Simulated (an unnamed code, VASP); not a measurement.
## Cross-check of ZrN (ZrN strained to the junction's net) between VASP and the unnamed code

Aim: how closely do two programs agree when they are given the same cell, functional and k mesh? The cell is generated by rule, not measured, and may not be a known phase. The structure shown is the end of the unnamed-code relaxation below.

Main program and level: unnamed code; plane waves, with VASP 6.6.1 beside it; PBE with D3(BJ).

### 1. The starting structure

Symmetry: R-3m, No. 166, trigonal system. Conventional cell: a = 3.300 Å, b = 3.300 Å, c = 7.746 Å, α = 90.00°, β = 90.00°, γ = 120.00°. Nearest to Zr lie 6 N at 2.30 Å. Nearest to N lie 6 Zr at 2.30 Å. Farther neighbours and most contacts between anions are not listed.

Coordinates:

```cif
data_structure
_symmetry_space_group_name_H-M 'R-3m:H'
_symmetry_Int_Tables_number 166
_cell_length_a 3.3000
_cell_length_b 3.3000
_cell_length_c 7.7458
_cell_angle_alpha 90.000
_cell_angle_beta 90.000
_cell_angle_gamma 120.000
_cell_volume 73.05
loop_
_atom_site_label
_atom_site_type_symbol
_atom_site_symmetry_multiplicity
_atom_site_Wyckoff_symbol
_atom_site_fract_x
_atom_site_fract_y
_atom_site_fract_z
_atom_site_occupancy
Zr1 Zr 3 a 0.00000 0.00000 0.00000 1
N1 N 3 b 0.33333 0.66667 0.16667 1
```

### 2. The unnamed code: relaxation, PBE with D3(BJ)

The unnamed code runs on its default PAW (the set named soft_2) files.

This run makes the geometry at which the two programs are then compared.

Contents of input.yaml:

```yaml
crystal:
  lattice:
    - [3.3, 0.0, 0.0]
    - [-1.65, 2.8578838325, 0.0]
    - [0.0, 0.0, 7.8863160094]
  atoms:
    - { symbol: Zr, position: [0.0, 0.0, 0.0] }
    - { symbol: "N", position: [0.3333333333, 0.6666666667, 0.1666666667] }
    - { symbol: Zr, position: [0.6666666667, 0.3333333333, 0.3333333333] }
    - { symbol: "N", position: [0.0, 0.0, 0.5] }
    - { symbol: Zr, position: [0.3333333333, 0.6666666667, 0.6666666667] }
    - { symbol: "N", position: [0.6666666667, 0.3333333333, 0.8333333333] }
kpoints:
  mp_grid: { grid: [12, 12, 4] }
scf:
  occupations: { method: fermi_dirac, width: 0.1 }
  max_iter: 150
hamiltonian:
  xc: pbe
  dispersion: d3bj
relax:
  f_tol: 0.01
  max_steps: 40
  cell: { fix: [a, b, angles] }
```

Started as:

```bash
$ dft run input.yaml --threads 4 --pin off --max-ram 12288MiB --backend cpu --events-out ev --progress --plain --runs-dir out
```

Numbers of over 12 decimals in the logs are rounded to 6 here.

What it wrote:

```text
Engine: dft, x86_64-unknown-linux-gnu
Pseudopotentials: kind: paw
Pseudopotential: Zr, paw, valence charge 12, recommended cutoff 420 eV (normal), Zr.paw
Pseudopotential: N, paw, valence charge 5, recommended cutoff 420 eV (normal), N.paw
Functional definition: PBE
  parameter kappa = 0.804
  parameter beta = 0.066725
  exchange = pbe_x(kappa = kappa, mu = beta*pi^2/3)
  correlation = pbe_c(beta = beta)
Crystal: 6 atoms, lattice volume = 74.376 Å³
Basis set: ecut = 420 eV, 1467 PW (Γ), exchange–correlation on 48×48×108 points (8 copies of the dense FFT grid, shifted against one another)
Bands: 32, of which v1, the nominal top of the filled ones, is band 26 counted from 1 (25 counted from 0)
Symmetry: 36 space group operations
Space group: R-3m (ITA 166), of the structure as read, at distance tolerance 4.2e-5 Å
k-points: 69 of 576
Non-local potential: Zr, projectors of the file, l = 0: 3, l = 1: 2, l = 2: 2, l = 3: 2
Non-local potential: N, projectors of the file, l = 0: 2, l = 1: 2, l = 2: 1
PAW form: soft (Blöchl's): semilocal exchange-correlation on the pseudo side does not see the compensation charge
PAW one-centre angular grid: Zr, 590 points (default); XC on 64 Gauss nodes
PAW one-centre angular grid: N, 110 points (default); XC on 64 Gauss nodes
Initial density: superposition of atomic densities (neutral atoms: chi_scale 0, normalization atom), corrected by the library's trained network
Initial wavefunctions: pseudopotential atomic-orbital guess
Functional: x = pbe(κ = 0.804, μ = 0.219515), c = pbe(β = 0.066725)
SCF iter   1: F=—  HF=-13716.404109 eV  |F-HF|=—  |Δ(HF+E_count)|=         —  Δρ=1.37e-3  dr2=1.65e-3  ethr=1.77e-3  ⟨swp⟩=4.6  Hψ=8392  notcnv=0
preconditioner: auto → Kerker (q_TF=auto, 2.562 Å⁻¹)  [metal: Δε(μ)=0.056 eV  Ē_g=17.307 eV  σ=0.100 eV  W_gap=0.14  n_scr=24 (ndim 8)  ℏωp=28.9 eV  f_vac=0.000  D(μ)=1.89/eV (n_scr^D=4)]
SCF iter   2: F=—  HF=-13716.401918 eV  |F-HF|=—  |Δ(HF+E_count)|=   2.19e-3  Δρ=5.53e-4  dr2=1.86e-4  ethr=3.24e-6  ⟨swp⟩=2.0  Hψ=4499  notcnv=0
SCF iter   3: F=—  HF=-13716.401957 eV  |F-HF|=—  |Δ(HF+E_count)|=   3.84e-5  Δρ=2.62e-4  dr2=4.73e-5  ethr=3.66e-7  ⟨swp⟩=2.3  Hψ=3732  notcnv=0
SCF iter   4: F=—  HF=-13716.401954 eV  |F-HF|=—  |Δ(HF+E_count)|=   2.14e-6  Δρ=4.44e-5  dr2=1.02e-6  ethr=9.28e-8  ⟨swp⟩=2.0  Hψ=3694  notcnv=0
iter 5 did not close the SCF: its close was put off for the readings that it lacked (scf_convergence_deferred on its scf_iter line)
SCF iter   5: F=-13716.401955 eV  HF=-13716.401955 eV  |F-HF|=3.00e-9  |Δ(HF+E_count)|=   2.12e-7  Δρ=6.69e-6  dr2=2.88e-8  ethr=2.00e-9  ⟨swp⟩=2.8  Hψ=4074  notcnv=0
SCF iter   6: F=-13716.401955 eV  HF=-13716.401955 eV  |F-HF|=1.10e-9  |Δ(HF+E_count)|=   3.07e-9  Δρ=2.30e-6  dr2=2.67e-9  ethr=5.65e-11  ⟨swp⟩=2.0  Hψ=6826  notcnv=0
SCF 1 converged in 6 iterations: F = -13716.401955 eV  dr2 = 2.67e-9
  greatest PAW one-centre occupation: 0.995 electrons in one spin orbital (limit 2), on the Zr atom at site 4 (counted from 0), in its partial waves of l = 0
relax step   1: F+E_penalty+E_count = -13716.40195469 eV  Δ(F+E_penalty+E_count) = +0.000e0 eV  max|allowed force component| = 1.313e-27 eV/Å  Δτ_max = 0.0000 Å  P = -10.798 GPa  Ω = 74.376 Å³  fix = [a, b, alpha, beta, gamma]  reactions: a -12.710, b -12.710 GPa  (6 SCF iters, dr2 threshold 1.00e-7 eV, accepted)
[...]
relax step   3: F+E_penalty+E_count = -13716.43355995 eV  Δ(F+E_penalty+E_count) = -3.161e-2 eV  max|allowed force component| = 2.376e-29 eV/Å  Δτ_max = 0.0000 Å  P = -6.980 GPa  Ω = 73.127 Å³  energy of the carried Pulay correction = +2.831e-3 eV  fix = [a, b, alpha, beta, gamma]  reactions: a -10.309, b -10.309 GPa  (7 SCF iters, accepted)
[...]
relax step   4: F+E_penalty+E_count = -13716.43375822 eV  Δ(F+E_penalty+E_count) = -1.983e-4 eV  max|allowed force component| = 1.097e-26 eV/Å  Δτ_max = 0.0000 Å  P = -6.786 GPa  Ω = 73.066 Å³  energy of the carried Pulay correction = +2.970e-3 eV  fix = [a, b, alpha, beta, gamma]  reactions: a -10.185, b -10.185 GPa  (3 SCF iters, dr2 threshold 2.63e-7 eV, accepted)
[...]
relax step   5: F+E_penalty+E_count = -13716.43113356 eV  Δ(F+E_penalty+E_count) = +2.625e-3 eV  max|allowed force component| = 1.522e-28 eV/Å  Δτ_max = 0.0000 Å  P = -6.841 GPa  Ω = 73.066 Å³  fix = [a, b, alpha, beta, gamma]  reactions: a -10.220, b -10.220 GPa  stress off target by 8.53e-2 GPa on what of the cell is left free  SCF on the basis re-selected at this cell (its energy is not comparable with the rows above)  (5 SCF iters)
[...]
relax step   6: F+E_penalty+E_count = -13716.43117289 eV  Δ(F+E_penalty+E_count) = -3.933e-5 eV  max|allowed force component| = 1.126e-26 eV/Å  Δτ_max = 0.0000 Å  P = -6.793 GPa  Ω = 73.051 Å³  energy of the carried Pulay correction = +3.525e-5 eV  fix = [a, b, alpha, beta, gamma]  reactions: a -10.189, b -10.189 GPa  (3 SCF iters, dr2 threshold 1.82e-8 eV, accepted)
[...]
relax step   7: F+E_penalty+E_count = -13716.43112156 eV  Δ(F+E_penalty+E_count) = +5.134e-5 eV  max|allowed force component| = 1.733e-28 eV/Å  Δτ_max = 0.0000 Å  P = -6.794 GPa  Ω = 73.051 Å³  fix = [a, b, alpha, beta, gamma]  reactions: a -10.189, b -10.189 GPa  stress off target by 2.44e-3 GPa on what of the cell is left free  SCF on the basis re-selected at this cell (its energy is not comparable with the rows above)  (4 SCF iters)
basis re-selected at this cell: Δ(F+E_penalty+E_count) = +5.134e-5 eV, ΔP = -0.000 GPa vs the last step (what re-selecting the basis moved, of the pressure what is left beyond the Pulay correction that the steps carried, after the strain that the cell walked since its last selection, with what the two solves' SCF thresholds leave and, on support functions, any second-order correction that the steps lacked; it is no m [...]
SCF converged after 4 iterations
Free energy (F): -13716.431122 eV
Harris-Foulkes:  -13716.431122 eV  (|F-HF|=2.55e-11)
Internal energy: -13716.369811 eV  (E = F + TS)
E sigma→0 (E₀):  -13716.400466 eV
Entropy (-TS):   -0.061311 eV (-10.219 meV/atom)
Fermi energy:    17.478820 eV
--- Per-component energies (eV) ---
  E_band       = -87.713510
  E_kinetic    = 1400.524680
  E_local      = -1886.256327  (includes V_loc(G=0)·N_el)
  E_nonlocal   = 369.450188
  E_hartree    = 567.372281
  E_xc         = -672.212795
  E_vxc        = -811.445378  (∫ρ·V_xc dr)
  E_paw        = -9241.150157  (= ΣΔE_a)
  E_vpaw       = -294.731582  (= ΣTr[D̂ρ^β])
  E_aug_tail   = 0.000341  (compensation charges beyond the density's cutoff)
  E_ewald      = -4251.569150
  E_disp       = -2.528873  (pairwise vdW)
  E_smearing   = -0.061311  (= −TS)
  E_closure    = 0.000000  (closes the sum)
  Σ components = -13716.431122   (vs F -13716.431122, Δ=0.00e0)
--- Forces (eV/Å), atoms counted from 1 ---
  atom   1  Zr     0.00000000     0.00000000     0.00000000
  atom   2  N      0.00000000     0.00000000     0.00000000
  atom   3  Zr    -0.00000000    -0.00000000     0.00000000
  atom   4  N     -0.00000000     0.00000000     0.00000000
  atom   5  Zr     0.00000000     0.00000000     0.00000000
  atom   6  N      0.00000000     0.00000000     0.00000000
  max |Σ_I F_I| component: 2.13e-28 eV/Å
--- Stress (GPa, compression-positive) ---
      -10.189153      -0.000000       0.000000
        0.000000     -10.189153      -0.000000
        0.000000      -0.000000      -0.002440
  P = ⅓ Tr σ = -6.7936 GPa (-67.936 kbar)
--- Relaxed structure (5 steps of the walk, 4 accepted, 2 SCFs on fresh bases) ---
  F+E_penalty+E_count = -13716.43112156 eV   max|allowed force component| = 1.733e-28 eV/Å   (the final SCF, on the basis selected at the relaxed cell)
  cell:  # Å, volume = 73.0511 Å³
    - [3.300000, 0, 0]
    - [-1.650000, 2.857884, 0]
    - [0, 0, 7.745838]
  atoms:
    - { symbol: Zr, position: [0, 0, 0] }
    - { symbol: N, position: [0.333333, 0.666667, 0.166667] }
    - { symbol: Zr, position: [0.666667, 0.333333, 0.333333] }
    - { symbol: N, position: [0, 0, 0.5] }
    - { symbol: Zr, position: [0.333333, 0.666667, 0.666667] }
    - { symbol: N, position: [0.666667, 0.333333, 0.833333] }
```

Elapsed: 12 s, on 4 threads of Intel Xeon Platinum 8259CL at 2.50GHz (Skylake/Cascade Lake), shared host; peak memory 0.54 GiB.

Reading the cycles: dr2 is the Hartree energy of the density residual (eV), the measure of convergence; HF is the Harris–Foulkes estimate of the energy, which meets the free energy F at convergence.

### 3. VASP: single point, PBE with D3(BJ)

The same cell, functional, mesh and smearing now go to VASP, with its own data sets.

Lines of VASP's logs that name or quote its potential files are left out.

Contents of INCAR:

```
SYSTEM = ZrN
PREC = Accurate
ENCUT = 600
EDIFF = 1E-06
NELM = 120
ISMEAR = -1
SIGMA = 0.1
LREAL = .FALSE.
ALGO = Normal
GGA = PE
IVDW = 12
NBANDS = 31
LASPH = .TRUE.
LORBIT = 11
LWAVE = .FALSE.
LCHARG = .FALSE.
ISIF = 2
GGA_COMPAT = .FALSE.
KPAR = 2
```

Contents of POSCAR:

```
ZrN
1.0
    3.3000000000      0.0000000000      0.0000000000
   -1.6500000000      2.8578838325      0.0000000000
    0.0000000000      0.0000000000      7.7458377957
Zr N
3 3
Direct
    0.0000000000      0.0000000000      0.0000000000
    0.6666666667      0.3333333333      0.3333333333
    0.3333333333      0.6666666667      0.6666666667
    0.3333333333      0.6666666667      0.1666666667
    0.0000000000      0.0000000000      0.5000000000
    0.6666666667      0.3333333333      0.8333333333
```

Contents of KPOINTS:

```
Automatic mesh
0
Gamma
12 12 4
0 0 0
```

Potentials, in the order of the species: Zr_sv and N (PBE family, release 64).

Started as:

```bash
$ mpirun -np 2 vasp_std
```

What it wrote:

```text
[banner, memory and clock lines left out]
running    2 mpi-ranks, on    1 nodes
 distrk:  each k-point on    1 cores,    2 groups
 distr:  one band on    1 cores,    1 groups

 POSCAR found type information on POSCAR ZrN
 POSCAR found :  2 types and       6 ions
 LDA part: xc-table for (Slater+PW92), standard interpolation
 POSCAR, INCAR and KPOINTS ok, starting setup
 FFT: planning ... GRIDC
 FFT: planning ... GRID_SOFT
 FFT: planning ... GRID
 WAVECAR not read
 entering main loop
       N       E                     dE             d eps       ncg     rms          rms(c)
DAV:   1     0.540514731698E+03    0.54051E+03   -0.30639E+04  4278   0.187E+03
DAV:   2    -0.228278910672E+02   -0.56334E+03   -0.54916E+03  5047   0.502E+02
DAV:   3    -0.692176097755E+02   -0.46390E+02   -0.45901E+02  6757   0.126E+02
DAV:   4    -0.714440105678E+02   -0.22264E+01   -0.22231E+01  6300   0.240E+01
DAV:   5    -0.714979303309E+02   -0.53920E-01   -0.53911E-01  5932   0.369E+00    0.368E+01
DAV:   6    -0.611908319502E+02    0.10307E+02   -0.65405E+01  4944   0.402E+01    0.157E+01
DAV:   7    -0.611239663126E+02    0.66866E-01   -0.58899E+00  6698   0.110E+01    0.905E+00
DAV:   8    -0.610984929008E+02    0.25473E-01   -0.35773E-01  5175   0.391E+00    0.938E-01
DAV:   9    -0.610889001720E+02    0.95927E-02   -0.12864E-01  6054   0.147E+00    0.651E-01
DAV:  10    -0.610883005056E+02    0.59967E-03   -0.17307E-02  5361   0.874E-01    0.161E-01
DAV:  11    -0.610883768572E+02   -0.76352E-04   -0.69385E-04  6448   0.197E-01    0.509E-02
DAV:  12    -0.610883522797E+02    0.24578E-04   -0.49165E-05  5832   0.412E-02    0.729E-03
DAV:  13    -0.610883528845E+02   -0.60481E-06   -0.16870E-06  4005   0.914E-03
   1 F= -.63616473E+02 E0= -.63585833E+02  d E =-.612789E-01
```

From OUTCAR (step 3):

```text
ion  position               nearest neighbor table
   1  0.000  0.000  0.000-   4 2.30   6 2.30   6 2.30   4 2.30   6 2.30   4 2.30   2 3.21   3 3.21
                             3 3.21   2 3.21   2 3.21   3 3.21
   2  0.667  0.333  0.333-   4 2.30   4 2.30   5 2.30   4 2.30   5 2.30   5 2.30   1 3.21   1 3.21
                             1 3.21   3 3.21   3 3.21   3 3.21
   3  0.333  0.667  0.667-   6 2.30   6 2.30   5 2.30   6 2.30   5 2.30   5 2.30   1 3.21   1 3.21
                             1 3.21   2 3.21   2 3.21   2 3.21
   4  0.333  0.667  0.167-   2 2.30   2 2.30   1 2.30   2 2.30   1 2.30   1 2.30
   5  0.000  0.000  0.500-   2 2.30   3 2.30   2 2.30   3 2.30   2 2.30   3 2.30
   6  0.667  0.333  0.833-   3 2.30   3 2.30   1 2.30   3 2.30   1 2.30   1 2.30

  LATTYP: Found a hexagonal cell.
 ALAT       =     3.3000000000
 C/A-ratio  =     2.3472235745

 Subroutine GETGRP returns: Found 12 space group operations
 (whereof 12 operations were pure point group operations)

The static configuration has the point symmetry D_3d.

 Found     69 irreducible k-points:

   k-points           NKPTS =     69   k-points in BZ     NKDIM =     69   number of bands    NBANDS=     31

   dimension x,y,z NGX =    28 NGY =   28 NGZ =   64
   dimension x,y,z NGXF=    56 NGYF=   56 NGZF=  128

   ENCUT  =  600.0 eV  44.10 Ry    6.64 a.u.   6.59  6.59 15.47*2*pi/ulx,y,z

   NELECT =      51.0000    total number of electrons

 k-points in reciprocal lattice and weights: Automatic mesh
   0.00000000  0.00000000  0.00000000       0.002
   0.08333333  0.00000000  0.00000000       0.010
   0.16666667 -0.00000000  0.00000000       0.010
   0.25000000  0.00000000  0.00000000       0.010
   0.33333333  0.00000000  0.00000000       0.010
   0.41666667  0.00000000  0.00000000       0.010
   0.50000000  0.00000000  0.00000000       0.005
   0.08333333  0.08333333  0.00000000       0.010
   0.16666667  0.08333333  0.00000000       0.021
[...]
0.33333333  0.25000000  0.50000000       0.021
   0.33333333  0.33333333  0.50000000       0.003

 average (electrostatic) potential at core
       1 -72.5269       2 -72.5269       3 -72.5269       4 -57.6994       5 -57.6994
       6 -57.6994

 E-fermi :  11.8270

 k-point     1 :       0.0000    0.0000    0.0000
  band No.  band energies     occupation
    ...
     23       9.1351      2.00000
     24       9.3345      2.00000
     25      11.2265      1.99508
     26      11.2265      1.99508
     27      11.7993      1.13733
     28      13.1514      0.00000
     29      13.1514      0.00000
     30      13.4185      0.00000
     31      13.4186      0.00000

 k-point     2 :       0.0833    0.0000    0.0000
  band No.  band energies     occupation
    ...
     22       8.5463      2.00000
     23       8.8544      2.00000
     24       8.9984      2.00000
     25      11.3438      1.98417
     26      11.5315      1.90097
     27      12.0065      0.28478
     28      12.3437      0.01133
     29      12.8706      0.00006
     30      13.4208      0.00000
     31      13.6645      0.00000

 k-point     3 :       0.1667   -0.0000    0.0000
  band No.  band energies     occupation
    ...
     22       7.4312      2.00000
     23       8.2941      2.00000
     24       8.3202      2.00000
     25      11.2808      1.99154
     26      11.4580      1.95125
     27      12.2055      0.04441
     28      12.5619      0.00128
     29      12.9373      0.00003
     30      13.3095      0.00000
     31      14.3328      0.00000

 Edisp (eV)   -2.52812

  Total      -4.57644    -4.57644     0.05984     0.00000     0.00000     0.00000
  in kB    -100.37177  -100.37177     1.31240     0.00000     0.00000     0.00000
  external pressure =      -66.48 kB  Pullay stress =        0.00 kB

  energy-cutoff  :      600.00
  volume of cell :       73.05
      direct lattice vectors                 reciprocal lattice vectors
     3.300000000  0.000000000  0.000000000     0.303030303  0.174954627  0.000000000
    -1.650000000  2.857883833  0.000000000     0.000000000  0.349909254  0.000000000
     0.000000000  0.000000000  7.745837796     0.000000000  0.000000000  0.129101593

 POSITION                                       TOTAL-FORCE (eV/Angst)
 -----------------------------------------------------------------------------------
      0.00000      0.00000      0.00000        -0.000000      0.000000      0.000000
      1.65000      0.95263      2.58195        -0.000000     -0.000000      0.000000
     -0.00000      1.90526      5.16389         0.000000      0.000000      0.000000
     -0.00000      1.90526      1.29097         0.000000      0.000000      0.000000
      0.00000      0.00000      3.87292        -0.000000      0.000000      0.000000
      1.65000      0.95263      6.45486        -0.000000      0.000000     -0.000000
 -----------------------------------------------------------------------------------
    total drift:                               -0.000000      0.000000      0.000000

  FREE ENERGIE OF THE ION-ELECTRON SYSTEM (eV)
  ---------------------------------------------------
  free  energy   TOTEN  =       -63.6164729218 eV

  energy  without entropy=      -63.5551940582  energy(sigma->0) =      -63.58583349

 total charge
# of ion       s       p       d       tot
------------------------------------------
    1        2.159   6.028   1.659   9.846
    2        2.159   6.028   1.659   9.846
    3        2.159   6.028   1.659   9.846
    4        1.239   2.459   0.000   3.698
    5        1.239   2.459   0.000   3.698
    6        1.239   2.459   0.000   3.698
--------------------------------------------------
tot         10.193  25.461   4.977  40.631

[... 3 further parts left out ...]
```

The run ends at a pressure of -6.65 GPa.

### 4. Side by side

Known differences besides the potentials themselves: the cutoff is 420 eV in the unnamed code and 600 eV in VASP; the unnamed code's pressure holds a Pulay correction, VASP's none. Total energies have different zeros and are not compared.

Both answers:

| quantity | unnamed code | VASP | difference |
| --- | --- | --- | --- |
| pressure (GPa) | -6.79 | -6.65 | -0.15 |

### 5. What came out

| Property | Result |
| --- | --- |
| difference in pressure (single point, PBE with D3(BJ)) | -0.15 GPa |

In words: The difference in pressure is -0.15 GPa (single point, PBE with D3(BJ)), within the 1 GPa picked in this series as the mark of a large difference. Such differences can come from data sets, numerical settings and the points named under the comparisons, not from the functional's error against experiment.

[Lines on the potential files, build, host, timing and source positions are cut from VASP's logs without a mark.]

[Logs are printed without paths, hosts, clocks, repeated set-up lines and the standing remarks that a program may print on its own settings, such as how far it seeks lower states.]

[Hosts, paths, dates, database ids (printed as entryN), source tags and the programs' standing remarks are cut or masked in the printed files.]

[VASP runs that did not converge can be left out without a line of their own.]
